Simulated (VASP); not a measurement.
```
CELL_PARAMETERS angstrom
      1.27746    -2.21263     0.00000
      1.27746     2.21263     0.00000
      0.00000     0.00000     4.22550
ATOMIC_POSITIONS crystal
  B  0.66667 0.33333 0.50024
  B  0.33333 0.66667 0.00024
  N  0.66667 0.33333 0.87476
  N  0.33333 0.66667 0.36885
```

All values below come from PBE GGA, VASP's PBE PAW potentials (set 64) (plane waves; VASP 6.6.1). Run with 600 eV cut-off, 12×12×6 Γ-centred mesh, Gaussian smearing of 0.050 eV, potentials B N.

Question: Predict the energy per atom (σ→0), largest force, band gap (on the k-mesh) with the smallest direct gap where there is one.

Answer: 
The band gap (on the k-mesh) is 5.00 eV and the smallest direct gap (on the k-mesh) comes out as 8.14 eV. The energy per atom (σ→0) is -8.707 eV/atom and the largest force is 0.01862 Ha/bohr.

The compound is BN in the wurtzite structure, a metastable high-pressure form. This cell was strained or had an atom moved on purpose.
